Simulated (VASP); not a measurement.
These are r2SCAN meta-GGA, VASP's PBE PAW potentials (set 64) (plane waves; VASP) values and carry that method's errors.

The input files of a VASP run:

INCAR:
```
# general
SYSTEM  = TaC
PREC    = Accurate
ENCUT   = 520
LREAL   = F
LASPH   = T

# electronic loop
EDIFF   = 1E-6
NELM    = 100
ALGO    = Normal
LMAXMIX = 6
LMIXTAU = T

# smearing
ISMEAR  = 1
SIGMA   = 0.1

# functional
METAGGA = R2SCAN

# ions
IBRION  = 2
NSW     = 60
ISIF    = 3
EDIFFG  = -0.01

# output
LWAVE   = F
LCHARG  = F
```

File POSCAR:
```
TaC
1
    0.0000000000     2.2300000000     2.2300000000
    2.2300000000     0.0000000000     2.2300000000
    2.2300000000     2.2300000000     0.0000000000
Ta C
1 1
Direct
  0.0000000000   0.0000000000   0.0000000000
  0.5000000000   0.5000000000   0.5000000000
```

### KPOINTS
```
Automatic mesh
0
Gamma
 13 13 13
```

POTCAR, in this order: Ta_pv C (PBE.64 set). Program: vasp_std.

The run wrote:

File OUTCAR:
```
 ion  position               nearest neighbor table
   1  0.000  0.000  0.000-   2 2.23   2 2.23   2 2.23   2 2.23   2 2.23   2 2.23
   2  0.500  0.500  0.500-   1 2.23   1 2.23   1 2.23   1 2.23   1 2.23   1 2.23
  LATTYP: Found a face centered cubic cell.
 ALAT       =     4.4600000000
 Subroutine PRICEL returns:
 Original cell was already a primitive cell.
 Subroutine GETGRP returns: Found 48 space group operations
The static configuration has the point symmetry O_h .
The dynamic configuration has the point symmetry O_h .
 Subroutine INISYM returns: Found 48 space group operations
 Subroutine IBZKPT returns following result:
 Found     84 irreducible k-points:

 Following reciprocal coordinates:
            Coordinates               Weight
  0.000000  0.000000  0.000000      1.000000
  0.076923  0.000000  0.000000      8.000000
  0.153846  0.000000  0.000000      8.000000
  0.230769  0.000000  0.000000      8.000000
  0.307692  0.000000  0.000000      8.000000
  0.384615  0.000000  0.000000      8.000000
  0.461538  0.000000  0.000000      8.000000
  0.076923  0.076923  0.000000      6.000000
  0.153846  0.076923  0.000000     24.000000
  0.230769  0.076923  0.000000     24.000000
  0.307692  0.076923  0.000000     24.000000
  0.384615  0.076923  0.000000     24.000000
  0.461538  0.076923  0.000000     24.000000
 -0.461538  0.076923  0.000000     24.000000
 -0.384615  0.076923  0.000000     24.000000
 -0.307692  0.076923  0.000000     24.000000
 -0.230769  0.076923  0.000000     24.000000
 -0.153846  0.076923  0.000000     24.000000
 -0.076923  0.076923  0.000000     12.000000
  0.153846  0.153846  0.000000      6.000000
  0.230769  0.153846  0.000000     24.000000
  0.307692  0.153846  0.000000     24.000000
  0.384615  0.153846  0.000000     24.000000
  0.461538  0.153846  0.000000     24.000000
 -0.461538  0.153846  0.000000     24.000000
 -0.384615  0.153846  0.000000     24.000000
 -0.307692  0.153846  0.000000     24.000000
 -0.230769  0.153846  0.000000     24.000000
 -0.153846  0.153846  0.000000     12.000000
  0.230769  0.230769  0.000000      6.000000
  0.307692  0.230769  0.000000     24.000000
  0.384615  0.230769  0.000000     24.000000
  0.461538  0.230769  0.000000     24.000000
 -0.461538  0.230769  0.000000     24.000000
 -0.384615  0.230769  0.000000     24.000000
 -0.307692  0.230769  0.000000     24.000000
 -0.230769  0.230769  0.000000     12.000000
  0.307692  0.307692  0.000000      6.000000
  0.384615  0.307692  0.000000     24.000000
  0.461538  0.307692  0.000000     24.000000
   k-points           NKPTS =     84   k-points in BZ     NKDIM =     84   number of bands    NBANDS=     11
   number of dos      NEDOS =    301   number of ions     NIONS =      2
   total plane-waves  NPLWV =  13824
   dimension x,y,z NGX =    24 NGY =   24 NGZ =   24
   dimension x,y,z NGXF=    48 NGYF=   48 NGZF=   48
   ions per type =               1   1
   PREC   = accura    normal or accurate (medium, high low for compatibility)
   ISTART =      0    job   : 0-new  1-cont  2-samecut
   ICHARG =      2    charge: 1-file 2-atom 10-const
   ISPIN  =      1    spin polarized calculation?
   LNONCOLLINEAR =      F non collinear calculations
   LSORBIT =      F    spin-orbit coupling
   INIWAV =      1    electr: 0-lowe 1-rand  2-diag
   ENCUT  =  520.0 eV  38.22 Ry    6.18 a.u.   5.86  5.86  5.86*2*pi/ulx,y,z
   NELM   =    100;   NELMIN=  2; NELMDL= -5     # of ELM steps
   EDIFF  = 0.1E-05   stopping-criterion for ELM
   LREAL  =      F    real-space projection
   NLSPLINE    = F    spline interpolate recip. space projectors
   LMAXMIX     =    6 max onsite mixed and CHGCAR
...
```

### OSZICAR
```
       N       E                     dE             d eps       ncg     rms          rms(c)
DAV:   1     0.410682403055E+02    0.41068E+02   -0.85199E+03  1848   0.137E+03
DAV:   2    -0.632859941977E+02   -0.10435E+03   -0.10016E+03  2111   0.331E+02
DAV:   3    -0.664861861512E+02   -0.32002E+01   -0.31371E+01  2358   0.518E+01
DAV:   4    -0.665317930959E+02   -0.45607E-01   -0.45331E-01  2187   0.579E+00
DAV:   5    -0.665326697491E+02   -0.87665E-03   -0.87418E-03  2345   0.616E-01    0.257E+01
DAV:   6    -0.592605515184E+02    0.72721E+01   -0.12803E+01  2030   0.354E+01    0.930E+00
DAV:   7    -0.597477522015E+02   -0.48720E+00   -0.38808E-01  1977   0.679E+00    0.540E+00
DAV:   8    -0.595524191990E+02    0.19533E+00   -0.32375E-01  2022   0.613E+00    0.115E+00
DAV:   9    -0.598615090130E+02   -0.30909E+00   -0.14989E-01  1929   0.416E+00    0.410E-01
DAV:  10    -0.598538123264E+02    0.76967E-02   -0.43893E-02  2102   0.182E+00    0.368E-01
DAV:  11    -0.598617499407E+02   -0.79376E-02   -0.68131E-03  2137   0.865E-01    0.166E-01
DAV:  12    -0.598634946568E+02   -0.17447E-02   -0.14357E-03  1920   0.448E-01    0.585E-02
DAV:  13    -0.598635470092E+02   -0.52352E-04   -0.29838E-04  2205   0.191E-01    0.375E-02
DAV:  14    -0.598635564672E+02   -0.94580E-05   -0.70411E-05  1950   0.101E-01    0.276E-02
DAV:  15    -0.598635816070E+02   -0.25140E-04   -0.22950E-05  2055   0.400E-02    0.394E-03
DAV:  16    -0.598635746872E+02    0.69198E-05   -0.32510E-06  1788   0.202E-02    0.170E-03
DAV:  17    -0.598635759530E+02   -0.12658E-05   -0.19284E-07   963   0.474E-03    0.844E-04
DAV:  18    -0.598635751967E+02    0.75623E-06   -0.47902E-08   960   0.235E-03
   1 F= -.59863575E+02 E0= -.59863444E+02  d E =-.598636E+02
       N       E                     dE             d eps       ncg     rms          rms(c)
DAV:   1    -0.598766879822E+02   -0.13112E-01   -0.63065E-01  1869   0.116E+01    0.153E+00
DAV:   2    -0.598626916063E+02    0.13996E-01   -0.23377E-02  1881   0.194E+00    0.561E-01
DAV:   3    -0.598603529822E+02    0.23386E-02   -0.82793E-03  2007   0.116E+00    0.114E-01
DAV:   4    -0.598578643879E+02    0.24886E-02   -0.98574E-03  2127   0.807E-01    0.125E-01
DAV:   5    -0.598605318650E+02   -0.26675E-02   -0.21123E-03  2055   0.424E-01    0.566E-02
DAV:   6    -0.598606223347E+02   -0.90470E-04   -0.47426E-04  2202   0.164E-01    0.167E-02
DAV:   7    -0.598606558105E+02   -0.33476E-04   -0.50207E-05  1881   0.841E-02    0.974E-03
DAV:   8    -0.598606323541E+02    0.23456E-04   -0.32656E-05  1925   0.650E-02    0.745E-03
DAV:   9    -0.598606607217E+02   -0.28368E-04   -0.17311E-05  1872   0.526E-02    0.214E-03
DAV:  10    -0.598606603574E+02    0.36432E-06   -0.50437E-07  1020   0.703E-03
   2 F= -.59860660E+02 E0= -.59860533E+02  d E =0.291484E-02
       N       E                     dE             d eps       ncg     rms          rms(c)
DAV:   1    -0.598721985326E+02   -0.11538E-01   -0.31224E-01  1866   0.808E+00    0.108E+00
DAV:   2    -0.598652201766E+02    0.69784E-02   -0.11435E-02  1875   0.138E+00    0.400E-01
DAV:   3    -0.598640046257E+02    0.12156E-02   -0.44274E-03  2000   0.855E-01    0.876E-02
DAV:   4    -0.598635634121E+02    0.44121E-03   -0.30424E-03  2144   0.446E-01    0.597E-02
DAV:   5    -0.598641156552E+02   -0.55224E-03   -0.30383E-04  2074   0.185E-01    0.388E-02
DAV:   6    -0.598641594235E+02   -0.43768E-04   -0.22966E-04  2172   0.114E-01    0.114E-02
DAV:   7    -0.598641804890E+02   -0.21065E-04   -0.21869E-05  1875   0.571E-02    0.809E-03
DAV:   8    -0.598641704821E+02    0.10007E-04   -0.11211E-05  2013   0.353E-02    0.522E-03
DAV:   9    -0.598641779680E+02   -0.74860E-05   -0.59382E-06  1893   0.304E-02    0.237E-03
DAV:  10    -0.598641789547E+02   -0.98668E-06   -0.22008E-07   951   0.472E-03
   3 F= -.59864179E+02 E0= -.59864049E+02  d E =-.603758E-03
```

### OUTCAR
```
------------------------ aborting loop because EDIFF is reached ----------------------------------------
  FORCE on cell =-STRESS in cart. coord.  units (eV):
  Direction    XX          YY          ZZ          XY          YZ          ZX
  --------------------------------------------------------------------------------------
  Total       -0.0001749     -0.0001749     -0.0001749      0.0000000     -0.0000000      0.0000000
  in kB       -0.0125740     -0.0125740     -0.0125740      0.0000000     -0.0000000      0.0000000
  external PRESSURE =      -0.0125740 kB  Pullay stress =       0.0000000 kB
  volume of cell :       22.29
      direct lattice vectors                 reciprocal lattice vectors
     0.000000000  2.233775594  2.233775594    -0.223836271  0.223836271  0.223836271
     2.233775594 -0.000000000  2.233775594     0.223836271 -0.223836271  0.223836271
     2.233775594  2.233775594  0.000000000     0.223836271  0.223836271 -0.223836271
 POSITION                                       TOTAL-FORCE (eV/Angst)
 -----------------------------------------------------------------------------------
      0.00000     -0.00000      0.00000         0.000000      0.000000     -0.000000
      2.23378      2.23378      2.23378        -0.000000      0.000000      0.000000
 -----------------------------------------------------------------------------------
    total drift:                                0.000000     -0.000000     -0.000000
  FREE ENERGIE OF THE ION-ELECTRON SYSTEM (eV)
  ---------------------------------------------------
  free  energy   TOTEN  =       -59.8641789547 eV

  energy  without entropy=      -59.8637879667  energy(sigma->0) =      -59.86404863

 reached required accuracy - stopping structural energy minimisation
```
(Selected blocks of OUTCAR.)

File CONTCAR:
```
TaC
   1.00000000000000
     0.0000000000000000    2.2337755940633235    2.2337755940633235
     2.2337755940633235   -0.0000000000000000    2.2337755940633235
     2.2337755940633235    2.2337755940633235    0.0000000000000000
  Ta              C
     1     1
Direct
     0.0000000000000000    0.0000000000000000    0.0000000000000000
     0.5000000000000000    0.5000000000000000    0.5000000000000000
```

File OUTCAR:
```
 val. band max:        8.3835417835   @ k =   0.3846   0.1538   0.0769

 cond. band min:       8.4900595542   @ k =  -0.2308   0.0769   0.0000


 Fermi energy:         8.3906959111

 k-point     1 :       0.0000    0.0000    0.0000
  band No.  band energies     occupation
      1     -28.0912      2.00000
      2     -28.0912      2.00000
      3     -28.0912      2.00000
      4      -7.3125      2.00000
      5       7.0354      2.00000
      6       7.0354      2.00000
      7       7.0354      2.00000
      8       7.7711      2.00000
      9       7.7711      2.00000
     10       7.7711      2.00000
     11       8.9644     -0.00000

 k-point     2 :       0.0769    0.0000    0.0000
  band No.  band energies     occupation
      1     -28.1351      2.00000
      2     -28.0955      2.00000
      3     -28.0955      2.00000
      4      -7.1425      2.00000
      5       6.1165      2.00000
      6       6.4869      2.00000
      7       6.4869      2.00000
      8       7.4860      2.00000
      9       7.4860      2.00000
     10       8.3269      1.87301
     11      10.1407     -0.00000

 k-point     3 :       0.1538    0.0000    0.0000
  band No.  band energies     occupation
      1     -28.2549      2.00000
      2     -28.1073      2.00000
      3     -28.1073      2.00000
      4      -6.6528      2.00000
      5       4.7043      2.00000
      6       5.2930      2.00000
      7       5.2930      2.00000
      8       7.8936      2.00000
      9       7.8936      2.00000
     10       8.8547     -0.00000
     11      11.9278      0.00000

 k-point     4 :       0.2308    0.0000    0.0000
  band No.  band energies     occupation
      1     -28.4195      2.00000
      2     -28.1238      2.00000
      3     -28.1238      2.00000
      4      -5.8978      2.00000
      5       3.2221      2.00000
      6       4.2459      2.00000
      7       4.2459      2.00000
      8       8.6156     -0.00660
      9       8.6156     -0.00660
...
```

Unless said otherwise, spin-orbit coupling is left out, though it shifts the bands of the heavy elements here.

The compound is TaC in the rock salt structure. This run relaxes it. Symmetry was kept, so distortions that lower it aren't found. The electron count is odd and the run is not spin-polarised, which forces a metal.
